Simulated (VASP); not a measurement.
Method: PBE GGA with D3 dispersion (Becke-Johnson damping), VASP's PBE PAW potentials (set 64) (plane waves; VASP).

A VASP calculation is set up with these files.

**POSCAR**
```
MoS2, 4 layers
1
    3.1560713005     0.0000000000     0.0000000000
   -1.5780356502     2.7332376730    -0.0000000000
    0.0000000000    -0.0000000000    37.7171256773
Mo S
4 8
Direct
  0.6666670000   0.3333330000   0.2549334840
  0.6666670000   0.3333330000   0.5817211005
  0.3333330000   0.6666670000   0.4182788995
  0.3333330000   0.6666670000   0.7450665160
  0.3333330000   0.6666670000   0.2964608769
  0.3333330000   0.6666670000   0.2133460081
  0.6666670000   0.3333330000   0.4598410374
  0.3333330000   0.6666670000   0.6232837776
  0.3333330000   0.6666670000   0.5401589626
  0.6666670000   0.3333330000   0.3767162224
  0.6666670000   0.3333330000   0.7866539919
  0.6666670000   0.3333330000   0.7035391231
```

File KPOINTS:
```
kpoints
0
Gamma
  12 12 1
0 0 0
```

### INCAR
```
! general
SYSTEM   =  MoS2, 4 layers
PREC     =  Normal
ENCUT    =  400
LREAL    =  .FALSE.   ! projection in real space or not
LASPH    =  .TRUE.
SYMPREC  =  1E-4

! electronic loop
EDIFF    =  1E-6   ! SCF stop (eV)
NELM     =  100   ! most electronic steps
NELMIN   =  4
ALGO     =  Normal
LMAXMIX  =  4   ! l cut-off of mixed one-centre charges

! smearing
ISMEAR   =  0
SIGMA    =  0.05

! functional
GGA      =  PE
IVDW     =  12   ! D3, Becke-Johnson

! output
LWAVE    =  .FALSE.
LCHARG   =  .FALSE.
LORBIT   =  11
LVHAR    =  .TRUE.
```

POTCAR, in this order: Mo S (PBE.64 set). Program: vasp_std. Read from the step before: WAVECAR.

The run wrote:

### OSZICAR
```
       N       E                     dE             d eps       ncg     rms          rms(c)
DAV:   1    -0.870438230076E+02   -0.87044E+02   -0.12304E-03  1718   0.385E-01    0.748E-03
DAV:   2    -0.870438220477E+02    0.95993E-06   -0.47285E-06  1719   0.171E-02    0.335E-03
DAV:   3    -0.870438220281E+02    0.19592E-07   -0.17149E-06  1241   0.528E-03    0.222E-03
DAV:   4    -0.870438221031E+02   -0.74985E-07   -0.29510E-07  1041   0.371E-03
   1 F= -.91829602E+02 E0= -.91829602E+02  d E =-.777829E-14
```

**OUTCAR**
```
------------------------ aborting loop because EDIFF is reached ----------------------------------------
 Edisp (eV)   -4.78578
  FORCE on cell =-STRESS in cart. coord.  units (eV):
  Direction    XX          YY          ZZ          XY          YZ          ZX
  --------------------------------------------------------------------------------------
  Total      -1.04430    -1.04430    -1.13273    -0.00000    -0.00000     0.00000
  in kB      -5.14250    -5.14250    -5.57796    -0.00000    -0.00000     0.00000
  external pressure =       -5.29 kB  Pullay stress =        0.00 kB
  volume of cell :      325.36
      direct lattice vectors                 reciprocal lattice vectors
     3.156071300  0.000000000  0.000000000     0.316849622  0.182933232  0.000000000
    -1.578035650  2.733237673  0.000000000     0.000000000  0.365866463  0.000000000
     0.000000000  0.000000000 37.717125677     0.000000000  0.000000000  0.026513155
 POSITION                                       TOTAL-FORCE (eV/Angst)
 -----------------------------------------------------------------------------------
      1.57804      0.91108      9.61536        -0.000000     -0.000000     -0.002363
      1.57804      0.91108     21.94085        -0.000000      0.000000     -0.001211
     -0.00000      1.82216     15.77628        -0.000000      0.000000      0.001211
     -0.00000      1.82216     28.10177        -0.000000      0.000000      0.002363
     -0.00000      1.82216     11.18165        -0.000000      0.000000      0.026562
     -0.00000      1.82216      8.04680         0.000000     -0.000000      0.026568
      1.57804      0.91108     17.34388        -0.000000      0.000000     -0.008215
     -0.00000      1.82216     23.50847         0.000000      0.000000     -0.011810
     -0.00000      1.82216     20.37324         0.000000     -0.000000      0.008215
      1.57804      0.91108     14.20865         0.000000     -0.000000      0.011810
      1.57804      0.91108     29.67033        -0.000000      0.000000     -0.026568
      1.57804      0.91108     26.53547         0.000000     -0.000000     -0.026562
 -----------------------------------------------------------------------------------
    total drift:                                0.000000      0.000000      0.000000
  FREE ENERGIE OF THE ION-ELECTRON SYSTEM (eV)
  ---------------------------------------------------
  free  energy   TOTEN  =       -91.8296019433 eV

  energy  without entropy=      -91.8296019433  energy(sigma->0) =      -91.82960194

 total charge

# of ion       s       p       d       tot
------------------------------------------
    1        0.422   0.613   4.422   5.457
    2        0.422   0.612   4.423   5.458
    3        0.422   0.612   4.423   5.458
    4        0.422   0.613   4.422   5.457
    5        1.366   2.335   0.000   3.701
    6        1.365   2.335   0.000   3.700
    7        1.366   2.334   0.000   3.701
    8        1.366   2.334   0.000   3.701
    9        1.366   2.334   0.000   3.701
   10        1.366   2.334   0.000   3.701
   11        1.365   2.335   0.000   3.700
   12        1.366   2.335   0.000   3.701
--------------------------------------------------
tot         12.615  21.129  17.691  51.435
```
(Selected blocks of OUTCAR.)

The cell is a sheet with vacuum, built from MoS2 (2H layered).
